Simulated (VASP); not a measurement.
An input for the unnamed code (written as the equivalent of a VASP run, and not itself run):

Unnamed-code input:
```yaml
crystal:
  lattice:
    - [0.0000000, 2.8783850, 2.8783850]
    - [2.8783850, 0.0000000, 2.8783850]
    - [2.8783850, 2.8783850, 0.0000000]
  atoms:
    - { symbol: Y, position: [0.5000000, 0.5000000, 0.5000000] }
    - { symbol: Se, position: [0.0000000, 0.0000000, 0.0000000] }
kpoints:
  mp_grid: { grid: [8, 8, 8] }
hamiltonian:
  xc: pbesol
  pseudopotentials: { kind: paw }
magnetization: { noncollinear: true, spin_orbit: true }
scf:
  occupations: { method: gaussian, width: 0.2 }
  max_iter: 100
output: { forces: true, stress: true, eigenvalues: true }
```

Task: Write the VASP files for the same calculation (PBEsol+SOC).

Result: Several could match; the one computed here: 
### POSCAR
```
YSe
1
    0.0000000000     2.8783850000     2.8783850000
    2.8783850000     0.0000000000     2.8783850000
    2.8783850000     2.8783850000     0.0000000000
Y Se
1 1
Direct
  0.5000000000   0.5000000000   0.5000000000
  0.0000000000   0.0000000000   0.0000000000
```

INCAR:
```
# general
SYSTEM        = YSe
PREC          = Accurate
ENCUT         = 300   # plane-wave cut-off (eV)
LREAL         = .False.   # projection in real space or not
LASPH         = .True.   # aspherical one-centre terms

# electronic loop
EDIFF         = 1E-6   # SCF stop (eV)
NELM          = 100   # most electronic steps
ALGO          = Normal   # blocked Davidson
LMAXMIX       = 4

# smearing
ISMEAR        = 0
SIGMA         = 0.2   # width (eV)

# functional
GGA           = PS   # PBEsol
GGA_COMPAT    = .False.

# spin
MAGMOM        = 6*0.0
LSORBIT       = .True.
LNONCOLLINEAR = .True.

# ions
ISIF          = 2

# output
LWAVE         = .False.
LCHARG        = .False.
LORBIT        = 11
```

### KPOINTS
```
Automatic mesh
0
Gamma
8 8 8
0 0 0
```

POTCAR, in this order: Y_sv Se (PBE.64 set). Program: vasp_ncl.

The two are equivalent in intent, not identical: each code has its own PAW files, so the cut-off isn't converted (ENCUT is set for VASP's; basis.ecutwfc is left out, and the unnamed code then takes the one that its files recommend); the unnamed code stops its SCF on the density residual and VASP on the energy change (EDIFF).

The structure comes from a computed database's YSe entry (Fm-3m); how it stands against other phases isn't given here. The cell was not relaxed at this level. The run is one of a series of settings (GGA_COMPAT = .FALSE., LNONCOLLINEAR = .TRUE., LSORBIT = .TRUE., MAGMOM = 0.0 0.0 0.0 0.0 0.0 0.0, program vasp_ncl against the base run), some of them coarse on purpose.
